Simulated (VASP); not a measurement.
A convergence study with VASP on CoSi2 (fluorite): one setting is varied, all else stays as given below, so the limit is that of these other settings.

```
CELL_PARAMETERS angstrom
      0.00000     2.68000     2.68000
      2.68000     0.00000     2.68000
      2.68000     2.68000     0.00000
ATOMIC_POSITIONS crystal
  Co 0.00000 0.00000 0.00000
  Si 0.25000 0.25000 0.25000
  Si 0.75000 0.75000 0.75000
```

Calculation: LDA (Ceperley-Alder, Perdew-Zunger), VASP's LDA PAW potentials (set 64) (plane waves; VASP). The tightest run used: 550 eV cut-off, 19×19×19 Γ-centred mesh, tetrahedra with Blöchl corrections, potentials Co Si.

```tsv
setting	E (eV/atom)	pressure (GPa)	irreducible k-points
3×3×3 mesh	-7.2705	-7.58	4
4×4×4 mesh	-7.2836	-8.41	8
5×5×5 mesh	-7.2982	-8.94	10
```

These are the cheaper rows. Estimate the results at 19×19×19 mesh, and how far the last row shown lies from them.

```json
[
 {"quantity": "E (eV/atom)", "tightest run": "-7.2930", "last row shown is off by": "-0.0053"},
 {"quantity": "pressure (GPa)", "tightest run": "-8.70", "last row shown is off by": "-0.25"}
]
```

The compound is CoSi2 in the fluorite structure. The cell was not relaxed at this level. The run is not spin-polarised, so no magnetic state was tried. The electron count is odd and the run is not spin-polarised, which forces a metal.
